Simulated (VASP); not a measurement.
Input:

```
BN
1.0
    4.21184     0.00000     0.00000
    0.00000     2.54644     0.00000
    0.00000     0.00000    26.00550
B N
10 10
Cartesian
  0.09185   0.00000  17.54654
  2.06624   1.27322  17.18619
  0.01562   1.27322  15.56021
  2.10307   0.00000  14.84632
  0.00196   0.00000  13.36984
  2.10788   1.27322  12.63566
  4.20899   1.27322  11.15918
  2.12154   0.00000  10.44529
  4.17216   0.00000   8.81931
  2.19777   1.27322   8.45896
  1.53736   0.00000  17.72919
  3.66121   1.27322  17.19187
  1.57649   1.27322  15.57095
  3.68783   0.00000  14.86579
  1.57924   0.00000  13.35765
  3.68516   1.27322  12.64785
  1.58191   1.27322  11.13971
  3.68240   0.00000  10.43455
  1.55529   0.00000   8.81363
  3.64327   1.27322   8.27631
```

These are r2SCAN meta-GGA, VASP's PBE PAW potentials (set 64) (plane waves; VASP) values and carry that method's errors. Settings: PREC = Normal, LREAL = Auto, EDIFF = 1E-5, 450 eV cut-off, 5×8×1 Γ-centred mesh, Gaussian smearing of 0.050 eV, potentials B N.

The cell is held fixed and only the ions move. In at least one ionic step the electronic loop stopped at its limit of 100 iterations before converging, so single rows of the relaxation can be off.

Q: The ions are relaxed. What does this cell relax into?

A: 
```
BN
1.0
    4.21184     0.00000     0.00000
    0.00000     2.54644     0.00000
    0.00000     0.00000    26.00550
B N
10 10
Cartesian
  0.12508   0.00000  17.56240
  2.07869   1.27322  17.16821
  0.02199   1.27322  15.55007
  2.09698   0.00000  14.85505
  0.00261   0.00000  13.36715
  2.10853   1.27322  12.63834
  4.20290   1.27322  11.15045
  2.12791   0.00000  10.45543
  4.18461   0.00000   8.83729
  2.23099   1.27322   8.44310
  1.50418   0.00000  17.73477
  3.65613   1.27322  17.14690
  1.57505   1.27322  15.56563
  3.68205   0.00000  14.85907
  1.57810   0.00000  13.36199
  3.68402   1.27322  12.64351
  1.57613   1.27322  11.14643
  3.68097   0.00000  10.43987
  1.55021   0.00000   8.85860
  3.61010   1.27322   8.27073
```

Q: How much energy does the relaxation gain?

A: The energy (σ→0) changes by -14.0 meV/atom, in 19 ionic steps.

```tsv
step	E(σ→0) (eV)	max force (eV/Å)	pressure (GPa)	volume (Å³)
1	-188.1500	2.920	-0.91	278.91
2	-185.9508	14.590	2.87	278.91
3	-188.4101	0.531	-0.88	278.91
4	-188.4107	0.448	-0.89	278.91
5	-188.4106	0.456	-0.88	278.91
6	-188.4249	0.267	-1.17	278.91
7	-188.4264	0.161	-1.11	278.91
8	-188.4284	0.103	-1.13	278.91
9	-188.4286	0.081	-1.12	278.91
10	-188.4293	0.057	-1.12	278.91
11	-188.4295	0.057	-1.12	278.91
12	-188.4297	0.069	-1.12	278.91
13	-188.4297	0.051	-1.12	278.91
14	-188.4297	0.057	-1.12	278.91
15	-188.4299	0.033	-1.06	278.91
16	-188.4299	0.034	-1.05	278.91
17	-188.4299	0.040	-0.99	278.91
18	-188.4300	0.037	-0.99	278.91
19	-188.4302	0.022	-0.96	278.91
```

The cell is a thin slab with vacuum, built from BN (wurtzite, a metastable high-pressure form): (100) face.
